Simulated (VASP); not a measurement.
Here is a VASP 6.6.1 calculation.

File INCAR:

```
ALGO = Fast ; EDIFF = 1E-6
ENCUT = 520 ; GGA = PE
ISIF = 2 ; ISMEAR = 0
LASPH = T ; LCHARG = F
LREAL = F ; LWAVE = F
NBANDS = 32 ; NELM = 100
PREC = Accurate ; SIGMA = 0.1
```

Contents of KPOINTS:

```
k-points
0
Gamma
  12 12 12
```

The input POSCAR:

```
Cu3W
1.0
    3.7542274636      0.0000000000      0.0000000000
    0.0000000000      3.7542274636      0.0000000000
    0.0000000000      0.0000000000      3.7542274636
Cu W
3 1
Direct
    0.0000000000      0.5000000000      0.5000000000
    0.5000000000      0.0000000000      0.5000000000
    0.5000000000      0.5000000000      0.0000000000
    0.0000000000      0.0000000000      0.0000000000
```

Potentials or basis: VASP PAW PBE potentials, release 64 (Cu, W_sv).

Launch:

```console
$ cat potpaw_PBE.64/Cu/POTCAR potpaw_PBE.64/W_sv/POTCAR > POTCAR
$ mpirun -np 1 vasp_std > vasp.out
```

Question: Estimate the band gap on the k mesh.

Answer: None (metal or under the smearing width).

Question: Estimate the pressure.

Answer: 0.4 GPa.

Spin-orbit coupling is left out, which matters for the levels of W.

Cost: the PBE single point behind this (4 atoms in its input) needed 78 s of wall time on one MPI rank of Intel Xeon 6975P-C (Granite Rapids). The host was shared, so the time is rough.
